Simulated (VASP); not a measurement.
Method: r2SCAN meta-GGA, VASP's PBE PAW potentials (set 64) (plane waves; VASP).

A VASP calculation is set up with these files.

### INCAR
```
ISMEAR  =  0   ! Gaussian
ENCUT  =  530
EDIFFG  =  -0.02   ! ionic stop
IBRION  =  2   ! conjugate gradients
LCHARG  =  F
LASPH  =  T   ! aspherical one-centre terms
PREC  =  Accurate
LREAL  =  F   ! projection in real space or not
SIGMA  =  0.05
ALGO  =  Normal   ! blocked Davidson
NSW  =  60
SYSTEM  =  ZnF2
METAGGA  =  R2SCAN
EDIFF  =  1E-6   ! SCF stop (eV)
LMAXMIX  =  4
LMIXTAU  =  T
NELM  =  100
ISIF  =  3
LWAVE  =  F
```

### POSCAR
```
ZnF2
1
    4.7147224147    -0.0000000000     0.0000000000
    0.0000000000     4.7147224147     0.0000000000
    0.0000000000     0.0000000000     3.1403758536
Zn F
2 4
Direct
  0.0000000000   0.0000000000   1.0000000000
  0.5000000000   0.5000000000   0.5000000000
  0.3031700506   0.3031700506   0.0000000000
  0.8031700506   0.1968299494   0.5000000000
  0.1968299494   0.8031700506   0.5000000000
  0.6968299494   0.6968299494   1.0000000000
```

**KPOINTS**
```
Automatic mesh
0
Gamma
4 4 6
0 0 0
```

POTCAR, in this order: Zn F (PBE.64 set). Program: vasp_std.

Output of the run:

OUTCAR:
```
 ion  position               nearest neighbor table
   1  0.000  0.000  0.000-   3 2.02   6 2.02   5 2.05   4 2.05   4 2.05   5 2.05
   2  0.500  0.500  0.500-   4 2.02   5 2.02   3 2.05   6 2.05   3 2.05   6 2.05
   3  0.303  0.303  0.000-   1 2.02   2 2.05   2 2.05
   4  0.803  0.197  0.500-   2 2.02   1 2.05   1 2.05
   5  0.197  0.803  0.500-   2 2.02   1 2.05   1 2.05
   6  0.697  0.697  0.000-   1 2.02   2 2.05   2 2.05
  LATTYP: Found a simple tetragonal cell.
 ALAT       =     4.7147224147
 C/A-ratio  =     0.6660786314
 Subroutine PRICEL returns:
 Original cell was already a primitive cell.
 Subroutine GETGRP returns: Found 16 space group operations
The static configuration has the point symmetry D_2h.
 The point group associated with its full space group is D_4h.
The dynamic configuration has the point symmetry D_2h.
 Subroutine INISYM returns: Found 16 space group operations
 Subroutine IBZKPT returns following result:
 Found     24 irreducible k-points:

 Following reciprocal coordinates:
            Coordinates               Weight
  0.000000  0.000000  0.000000      1.000000
  0.250000  0.000000  0.000000      4.000000
  0.500000  0.000000  0.000000      2.000000
  0.250000  0.250000  0.000000      4.000000
  0.500000  0.250000  0.000000      4.000000
  0.500000  0.500000  0.000000      1.000000
  0.000000  0.000000  0.166667      2.000000
  0.250000  0.000000  0.166667      8.000000
  0.500000  0.000000  0.166667      4.000000
  0.250000  0.250000  0.166667      8.000000
  0.500000  0.250000  0.166667      8.000000
  0.500000  0.500000  0.166667      2.000000
  0.000000  0.000000  0.333333      2.000000
  0.250000  0.000000  0.333333      8.000000
  0.500000  0.000000  0.333333      4.000000
  0.250000  0.250000  0.333333      8.000000
  0.500000  0.250000  0.333333      8.000000
  0.500000  0.500000  0.333333      2.000000
...
```

File OSZICAR:
```
       N       E                     dE             d eps       ncg     rms          rms(c)
DAV:   1     0.582856607662E+03    0.58286E+03   -0.28505E+04  1488   0.234E+03
DAV:   2     0.890050182426E+01   -0.57396E+03   -0.54962E+03  1643   0.553E+02
DAV:   3    -0.588017399407E+02   -0.67702E+02   -0.67315E+02  1754   0.202E+02
DAV:   4    -0.601956840943E+02   -0.13939E+01   -0.13931E+01  1663   0.312E+01
DAV:   5    -0.602073623300E+02   -0.11678E-01   -0.11677E-01  1747   0.278E+00    0.140E+01
DAV:   6    -0.486935956371E+02    0.11514E+02   -0.40062E+00  1900   0.455E+01    0.994E+00
DAV:   7    -0.450694181058E+02    0.36242E+01   -0.37994E+00  2054   0.214E+01    0.446E+00
DAV:   8    -0.525167021700E+02   -0.74473E+01   -0.23030E+00  2009   0.342E+01    0.150E+00
DAV:   9    -0.446729663124E+02    0.78437E+01   -0.13513E+00  1797   0.241E+01    0.128E+00
DAV:  10    -0.455632484952E+02   -0.89028E+00   -0.52782E-01  1488   0.600E+00    0.504E-01
DAV:  11    -0.455550147855E+02    0.82337E-02   -0.10457E-02  1996   0.224E+00    0.282E-01
DAV:  12    -0.456275582821E+02   -0.72543E-01   -0.11820E-02  1854   0.156E+00    0.177E-01
DAV:  13    -0.456593810420E+02   -0.31823E-01   -0.14930E-02  2065   0.254E+00    0.527E-02
DAV:  14    -0.456661509217E+02   -0.67699E-02   -0.36354E-03  1663   0.567E-01    0.668E-02
DAV:  15    -0.456659994123E+02    0.15151E-03   -0.32899E-04  1712   0.340E-01    0.117E-01
DAV:  16    -0.456665799352E+02   -0.58052E-03   -0.72275E-04  1773   0.456E-01    0.399E-02
DAV:  17    -0.456667835764E+02   -0.20364E-03   -0.94413E-05  1665   0.201E-01    0.124E-02
DAV:  18    -0.456668137546E+02   -0.30178E-04   -0.23112E-05  1789   0.398E-02    0.784E-03
DAV:  19    -0.456668296217E+02   -0.15867E-04   -0.12384E-06  1040   0.449E-02    0.969E-03
DAV:  20    -0.456668311422E+02   -0.15205E-05   -0.88460E-06  1586   0.710E-02    0.125E-02
DAV:  21    -0.456668410739E+02   -0.99317E-05   -0.40532E-06  1586   0.206E-02    0.920E-03
DAV:  22    -0.456668475721E+02   -0.64982E-05   -0.13642E-06   996   0.275E-02    0.649E-03
DAV:  23    -0.456668493515E+02   -0.17794E-05   -0.59339E-07   849   0.659E-03    0.511E-03
DAV:  24    -0.456668526226E+02   -0.32711E-05   -0.40363E-07   849   0.757E-03    0.294E-03
DAV:  25    -0.456668551913E+02   -0.25687E-05   -0.30685E-07   828   0.680E-03    0.156E-03
DAV:  26    -0.456668559443E+02   -0.75298E-06   -0.17472E-07   828   0.472E-03
   1 F= -.45666856E+02 E0= -.45666856E+02  d E =-.456669E+02
       N       E                     dE             d eps       ncg     rms          rms(c)
DAV:   1    -0.456844483289E+02   -0.17593E-01   -0.30012E-01  1822   0.789E+00    0.101E+00
DAV:   2    -0.456696293563E+02    0.14819E-01   -0.54039E-02  1720   0.275E+00    0.320E-01
DAV:   3    -0.456678408063E+02    0.17886E-02   -0.25002E-03  1868   0.132E+00    0.166E-01
DAV:   4    -0.456663256420E+02    0.15152E-02   -0.97636E-04  2151   0.698E-01    0.244E-02
DAV:   5    -0.456672064774E+02   -0.88084E-03   -0.14437E-03  1488   0.366E-01    0.215E-02
DAV:   6    -0.456676373804E+02   -0.43090E-03   -0.11754E-04  1512   0.121E-01    0.623E-03
DAV:   7    -0.456676494184E+02   -0.12038E-04   -0.14786E-05  1657   0.568E-02    0.250E-03
DAV:   8    -0.456676484113E+02    0.10070E-05   -0.37023E-06  1304   0.305E-02    0.215E-03
DAV:   9    -0.456676548020E+02   -0.63907E-05   -0.16659E-06   912   0.242E-02    0.104E-03
DAV:  10    -0.456676559450E+02   -0.11429E-05   -0.60274E-07   912   0.104E-02    0.379E-04
DAV:  11    -0.456676554818E+02    0.46320E-06   -0.42209E-08   751   0.286E-03
   2 F= -.45667655E+02 E0= -.45667655E+02  d E =-.799538E-03
```

File OUTCAR:
```
------------------------ aborting loop because EDIFF is reached ----------------------------------------
  FORCE on cell =-STRESS in cart. coord.  units (eV):
  Direction    XX          YY          ZZ          XY          YZ          ZX
  --------------------------------------------------------------------------------------
  Total        0.0700864      0.0700864      0.1148204      0.0000000      0.0000000      0.0000000
  in kB        1.6176010      1.6176010      2.6500637      0.0000000      0.0000000      0.0000000
  external PRESSURE =       1.9617553 kB  Pullay stress =       0.0000000 kB
  volume of cell :       69.42
      direct lattice vectors                 reciprocal lattice vectors
     4.706289579  0.000000000  0.000000000     0.212481613 -0.000000000  0.000000000
     0.000000000  4.706289579  0.000000000    -0.000000000  0.212481613  0.000000000
     0.000000000  0.000000000  3.134122105     0.000000000  0.000000000  0.319068615
 POSITION                                       TOTAL-FORCE (eV/Angst)
 -----------------------------------------------------------------------------------
      0.00000      0.00000      3.13412         0.000000     -0.000000      0.000000
      2.35314      2.35314      1.56706        -0.000000     -0.000000      0.000000
      1.42694      1.42694      0.00000        -0.004434     -0.004434      0.000000
      3.78008      0.92621      1.56706        -0.004434      0.004434     -0.000000
      0.92621      3.78008      1.56706         0.004434     -0.004434      0.000000
      3.27935      3.27935      3.13412         0.004434      0.004434     -0.000000
 -----------------------------------------------------------------------------------
    total drift:                                0.000000      0.000000     -0.000000
  FREE ENERGIE OF THE ION-ELECTRON SYSTEM (eV)
  ---------------------------------------------------
  free  energy   TOTEN  =       -45.6676554818 eV

  energy  without entropy=      -45.6676554818  energy(sigma->0) =      -45.66765548

 reached required accuracy - stopping structural energy minimisation
```
(Selected blocks of OUTCAR.)

### CONTCAR
```
ZnF2
   1.00000000000000
     4.7062895788113162    0.0000000000000000    0.0000000000000000
     0.0000000000000000    4.7062895788113162    0.0000000000000000
     0.0000000000000000    0.0000000000000000    3.1341221045468344
  Zn              F
     2     4
Direct
     0.0000000000000000    0.0000000000000000    1.0000000000000000
     0.5000000000000000    0.5000000000000000    0.5000000000000000
     0.3031979040791756    0.3031979040791756    0.0000000000000000
     0.8031979040791756    0.1968020959208244    0.5000000000000000
     0.1968020959208244    0.8031979040791756    0.5000000000000000
     0.6968020959208244    0.6968020959208244    1.0000000000000000
```

The compound is ZnF2 in the rutile structure. This run relaxes it. Symmetry was kept, so distortions that lower it aren't found. The start is the result of an earlier pass.
